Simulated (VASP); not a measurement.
# TcRh (P4/mmm) in VASP: a series of runs, part 2 of 2

VASP 6.6.1.

## Step 3: Relaxation of volume and atoms at fixed shape, PBEsol

This run uses another cell than the first one, of 13.99 Å³/atom.

The input, INCAR:

```
SYSTEM = TcRh
PREC = Accurate ; ENCUT = 600
EDIFF = 1E-6 ; ISMEAR = -1
SIGMA = 0.05 ; LREAL = .FALSE.
LASPH = .TRUE. ; NELM = 80
ALGO = Normal ; ISIF = 8
LWAVE = .FALSE. ; LCHARG = .FALSE.
GGA = PS ; IBRION = 2
NSW = 80 ; EDIFFG = -0.02
```

The input, KPOINTS:

```
Automatic mesh
0
G
  6 6 6
  0 0 0
```

The input, POSCAR:

```
TcRh
1.0
    3.8250000000      0.0000000000      0.0000000000
    0.0000000000      3.8250000000      0.0000000000
    0.0000000000      0.0000000000      3.8250000000
Tc Rh
2 2
Direct
    0.0000000000      0.0000000000      0.0000000000
    0.0000000000      0.5000000000      0.5000000000
    0.5000000000      0.0000000000      0.5000000000
    0.5000000000      0.5000000000      0.0000000000
```

Potentials or basis: VASP PAW PBE potentials, release 64 (Tc_pv, Rh_pv).

On the command line:

```sh
$ cat potpaw_PBE.64/Tc_pv/POTCAR potpaw_PBE.64/Rh_pv/POTCAR > POTCAR
$ mpirun -np 1 vasp_std > vasp.out
```

OUTCAR:

```text
SYSTEM = TcRh
   PREC = Accurate
   ENCUT = 600
   EDIFF = 1E-6
   ISMEAR = -1
   LREAL = .FALSE.
   LASPH = .TRUE.
   NELM = 80
   ISIF = 8
   GGA = PS
   IBRION = 2
   NSW = 80
   EDIFFG = -0.02

 ion  position               nearest neighbor table
   1  0.000  0.000  0.000-   2 2.70   3 2.70   4 2.70   2 2.70   3 2.70   2 2.70   4 2.70   2 2.70
                             3 2.70   4 2.70   3 2.70   4 2.70
   2  0.000  0.500  0.500-   1 2.70   3 2.70   4 2.70   1 2.70   4 2.70   1 2.70   3 2.70   1 2.70
                             3 2.70   4 2.70   4 2.70   3 2.70
   3  0.500  0.000  0.500-   1 2.70   2 2.70   4 2.70   1 2.70   4 2.70   2 2.70   4 2.70   4 2.70
                             1 2.70   2 2.70   1 2.70   2 2.70
   4  0.500  0.500  0.000-   1 2.70   2 2.70   3 2.70   2 2.70   3 2.70   1 2.70   3 2.70   3 2.70
                             1 2.70   2 2.70   2 2.70   1 2.70

  LATTYP: Found a simple cubic cell.
 ALAT       =     3.8250000000

  Lattice vectors:

 A1 = (   3.8250000000,   0.0000000000,   0.0000000000)
 A2 = (   0.0000000000,   3.8250000000,   0.0000000000)
 A3 = (   0.0000000000,   0.0000000000,   3.8250000000)

Analysis of symmetry for initial positions (statically):
=====================================================================
 Subroutine PRICEL returns following result:

  LATTYP: Found a simple tetragonal cell.
 ALAT       =     2.7046834380
 C/A-ratio  =     1.4142135624

  Lattice vectors:

 A1 = (   0.0000000000,   1.9125000000,  -1.9125000000)
 A2 = (   0.0000000000,   1.9125000000,   1.9125000000)
 A3 = (   3.8250000000,   0.0000000000,   0.0000000000)

   2 primitive cells build up your supercell.

 Routine SETGRP: Setting up the symmetry group for a
 simple cubic supercell.

 Subroutine GETGRP returns: Found 16 space group operations
 (whereof 16 operations were pure point group operations)
 out of a pool of 48 trial point group operations.

The static configuration has the point symmetry D_4h.

Analysis of symmetry for dynamics (positions and initial velocities):
=====================================================================
 Subroutine PRICEL returns following result:

  LATTYP: Found a simple tetragonal cell.
 ALAT       =     2.7046834380
 C/A-ratio  =     1.4142135624

  Lattice vectors:

 A1 = (   0.0000000000,   1.9125000000,  -1.9125000000)
 A2 = (   0.0000000000,   1.9125000000,   1.9125000000)
 A3 = (   3.8250000000,   0.0000000000,   0.0000000000)

   2 primitive cells build up your supercell.

 Routine SETGRP: Setting up the symmetry group for a
 simple cubic supercell.

 Subroutine GETGRP returns: Found 16 space group operations
 (whereof 16 operations were pure point group operations)
 out of a pool of 48 trial point group operations.

The dynamic configuration has the point symmetry D_4h.

 Subroutine INISYM returns: Found 16 space group operations
 (whereof 16 operations are pure point group operations),
 and found     2 'primitive' translations
[... 36 lines left out ...]
     0.000000000  0.043572985  0.000000000     0.000000000  0.166666667  0.000000000
     0.000000000  0.000000000  0.043572985     0.000000000  0.000000000  0.166666667

  Length of vectors
     0.043572985  0.043572985  0.043572985

  Shift w.r.t. Gamma in fractional coordinates (k-lattice)
     0.000000000  0.000000000  0.000000000

 Subroutine IBZKPT returns following result:
 ===========================================

 Found     40 irreducible k-points:

 Following reciprocal coordinates:
            Coordinates               Weight
  0.000000  0.000000  0.000000      1.000000
  0.166667  0.000000  0.000000      2.000000
  0.000000  0.166667  0.000000      4.000000
  0.333333  0.000000  0.000000      2.000000
  0.000000  0.333333  0.000000      4.000000
  0.500000  0.000000  0.000000      1.000000
[... 16 lines left out ...]
  0.166667  0.166667  0.166667      8.000000
  0.333333  0.166667  0.166667      8.000000
 [... further k-points ...]
   k-points           NKPTS =     40   k-points in BZ     NKDIM =     40   number of bands    NBANDS=     33
   number of dos      NEDOS =    301   number of ions     NIONS =      4
   total plane-waves  NPLWV =  32768
   dimension x,y,z NGX =    32 NGY =   32 NGZ =   32
   dimension x,y,z NGXF=    64 NGYF=   64 NGZF=   64
   ions per type =               2   2
   NGX,Y,Z   is equivalent  to a cutoff of  13.91, 13.91, 13.91 a.u.
   NGXF,Y,Z  is equivalent  to a cutoff of  27.82, 27.82, 27.82 a.u.
 SYSTEM =  TcRh
   PREC   = accura    normal or accurate (medium, high low for compatibility)
   ISTART =      0    job   : 0-new  1-cont  2-samecut
   ICHARG =      2    charge: 1-file 2-atom 10-const
   ISPIN  =      1    spin polarized calculation?
   LNONCOLLINEAR =      F non collinear calculations
   LSORBIT =      F    spin-orbit coupling
   LASPH  =      T    aspherical Exc in radial PAW
   ENCUT  =  600.0 eV  44.10 Ry    6.64 a.u.   7.64  7.64  7.64*2*pi/ulx,y,z
   NELM   =     80;   NELMIN=  2; NELMDL= -5     # of ELM steps
   EDIFF  = 0.1E-05   stopping-criterion for ELM
   LREAL  =      F    real-space projection
   EDIFFG = -.2E-01   stopping-criterion for IOM
   NSW    =     80    number of steps for IOM
   IBRION =      2    ionic relax: 0-MD 1-quasi-New 2-CG
   NFREE  =      1    steps in history (QN), initial steepest desc. (CG)
   ISIF   =      8    stress and relaxation
   ISYM   =      2    0-nonsym 1-usesym 2-fastsym
   POTIM  = 0.5000    time-step for ionic-motion
   TEBEG  =    0.0;   TEEND  =   0.0 temperature during run
   PSTRESS=    0.0 pullay stress
   NELECT =      56.0000    total number of electrons
   NUPDOWN=      -1.0000    fix difference up-down
   EMIN   =  10.00;   EMAX   =-10.00  energy-range for DOS
[... 5 lines left out ...]
     AMIX     =   0.40;   BMIX     =  1.00
     AMIX_MAG =   1.60;   BMIX_MAG =  1.00
  volume/ion in A,a.u.               =      13.99        94.41
  Fermi-wavevector in a.u.,A,eV,Ry     =   1.637468  3.094365 36.481306  2.681300
  Thomas-Fermi vector in A             =   2.728602
   LORBIT       =      0    0 simple, 1 ext, 2 COOP (PROOUT), +10 PAW based schemes
   GGA     = PS    functional components
   LHFCALC =     F    Hartree Fock is set to
   AEXX    =    0.0000 exact exchange contribution
   IVDW    =     0    specifies the selected vdW correction
   LEPSILON=     F    determine dielectric tensor
   LRPA    =     F    only Hartree local field effects (RPA)
 conjugate gradient relaxation of ions
 non-spin polarized calculation
  energy-cutoff  :      600.00
  volume of cell :       55.96
 maximum number of plane-waves:      1890
 NGX is ok and might be reduce to    32
   NGX = 15   NGY = 15   NGZ = 15

--------------------------------------- Ionic step        1  -------------------------------------------

 number of electron      56.0000008 magnetization

 Free energy of the ion-electron system (eV)
  ---------------------------------------------------
  ext. energy  EPLUGINS =         0.00000000
  ---------------------------------------------------
  free energy    TOTEN  =       -39.14754742 eV

  energy without entropy =      -39.11368821  energy(sigma->0) =      -39.13061782

------------------------ aborting loop because EDIFF is reached ----------------------------------------

  FORCE on cell =-STRESS in cart. coord.  units (eV):
  Direction    XX          YY          ZZ          XY          YZ          ZX
  --------------------------------------------------------------------------------------
  -------------------------------------------------------------------------------------
  Total       -0.7949224     -3.4732774     -3.4732774      0.0000000      0.0000000      0.0000000
  in kB      -22.7583624    -99.4387679    -99.4387679      0.0000000      0.0000000      0.0000000
  external PRESSURE =     -73.8786327 kB  Pullay stress =       0.0000000 kB
[... 63 lines left out ...]
--------------------------------------- Ionic step        3  -------------------------------------------

 number of electron      55.9999995 magnetization

 Free energy of the ion-electron system (eV)
  ---------------------------------------------------
  ext. energy  EPLUGINS =         0.00000000
  ---------------------------------------------------
  free energy    TOTEN  =       -39.17909155 eV

  energy without entropy =      -39.14626993  energy(sigma->0) =      -39.16268074

 E-fermi :  12.8505     XC(G=0): -14.2473

 val. band max:       12.8470076320   @ k =   0.0000   0.3333   0.1667
 cond. band min:      12.8582024800   @ k =   0.5000   0.0000   0.0000
 fundamental gap:      0.0111948480
 Fermi energy:        12.8504982855

 k-point     1 :       0.0000    0.0000    0.0000
  band No.  band energies     occupation
      1     -34.1430      2.00000
      2     -34.1430      2.00000
      3     -34.0617      2.00000
      4     -33.9539      2.00000
      5     -33.7795      2.00000
      6     -33.7795      2.00000
[... 853 lines left out ...]
     32      14.7481      0.00000
     33      15.2986      0.00000

 [... further k-points ...]
[... 5 lines left out ...]
  --------------------------------------------------------------------------------------
  -------------------------------------------------------------------------------------
  Total        1.7390261     -0.9870520     -0.9870520     -0.0000000     -0.0000000      0.0000000
  in kB       50.9736729    -28.9320927    -28.9320927     -0.0000000     -0.0000000      0.0000000
  external PRESSURE =      -2.2968375 kB  Pullay stress =       0.0000000 kB
[... 19 lines left out ...]
  FREE ENERGIE OF THE ION-ELECTRON SYSTEM (eV)
  ---------------------------------------------------
  free  energy   TOTEN  =       -39.1790915475 eV

  energy  without entropy=      -39.1462699258  energy(sigma->0) =      -39.16268074

 reached required accuracy - stopping structural energy minimisation
```

OSZICAR:

```text
N       E                     dE             d eps       ncg     rms          rms(c)
DAV:   1     0.795245478920E+03    0.79525E+03   -0.37392E+04  2720   0.208E+03
DAV:   2    -0.110276470054E+02   -0.80627E+03   -0.79507E+03  2879   0.606E+02
DAV:   3    -0.416866106418E+02   -0.30659E+02   -0.29915E+02  3233   0.124E+02
[... 27 lines left out ...]
DAV:   5    -0.391776164974E+02   -0.12613E-01   -0.22331E-01  3070   0.286E+00    0.123E+00
DAV:   6    -0.391819706852E+02   -0.43542E-02   -0.12508E-02  2874   0.806E-01    0.527E-01
DAV:   7    -0.391790804899E+02    0.28902E-02   -0.11813E-02  3008   0.677E-01    0.556E-02
DAV:   8    -0.391791042790E+02   -0.23789E-04   -0.50065E-04  3191   0.127E-01    0.374E-02
DAV:   9    -0.391790919861E+02    0.12293E-04   -0.52508E-05  2825   0.452E-02    0.906E-03
DAV:  10    -0.391790915475E+02    0.43853E-06   -0.52123E-06  2529   0.148E-02
   3 F= -.39179092E+02 E0= -.39162681E+02  d E =-.315441E-01
```

CONTCAR:

```text
TcRh
   1.00000000000000
     3.7951031859997468    0.0000000000000000    0.0000000000000000
     0.0000000000000000    3.7951031859997468    0.0000000000000000
     0.0000000000000000    0.0000000000000000    3.7951031859997468
  Tc              Rh
     2     2
Direct
     0.0000000000000000    0.0000000000000000    0.0000000000000000
     0.0000000000000000    0.5000000000000000    0.5000000000000000
     0.5000000000000000    0.0000000000000000    0.5000000000000000
     0.5000000000000000    0.5000000000000000    0.0000000000000000

  0.00000000E+00  0.00000000E+00  0.00000000E+00
  0.00000000E+00  0.00000000E+00  0.00000000E+00
  0.00000000E+00  0.00000000E+00  0.00000000E+00
  0.00000000E+00  0.00000000E+00  0.00000000E+00
```

Wall time 3.4 min (1 thread of Intel Xeon 6975P-C, shared host); peak memory 0.23 GiB.

What came out:

```yaml
Free_energy: -39.1791 eV
Relaxed_volume: 13.67 Å³/atom
Relaxed_cell: a = 3.795 Å, b = 3.795 Å, c = 3.795 Å, α = 90.00°, β = 90.00°, γ = 90.00°
Space_group_after_relaxing_to_0.1_Å: P4/mmm (No. 123)
Energy_gained_by_relaxing: 7.9 meV/atom
Ionic_steps: 3
Pressure_after_relaxing: -0.2 GPa
Band_gap_on_the_k_mesh: zero (bands 28 and 29 overlap by 2.81 eV)
```

Stress tensor (GPa, compression positive):
```
 5.10  0.00  0.00
 0.00 -2.89  0.00
 0.00  0.00 -2.89
```

Step by step:
| step | energy change (eV) | largest force (eV/Å) | pressure (GPa) | volume (Å³) |
| --- | --- | --- | --- | --- |
| 1 | 0.0000 | 0.0000 | -7.39 | 55.96 |
| 2 | 0.2610 | 0.0000 | 26.92 | 50.90 |
| 3 | -0.0315 | 0.0000 | -0.23 | 54.66 |

Final structure:
```
Tc Rh
1.0
     3.79510    0.00000    0.00000
     0.00000    3.79510    0.00000
     0.00000    0.00000    3.79510
Tc Rh
2 2
Direct
  0.00000 0.00000 0.00000
  0.00000 0.50000 0.50000
  0.50000 0.00000 0.50000
  0.50000 0.50000 0.00000
```

Caveat: the PAW data sets were made with another functional, which shifts forces and pressure a little.
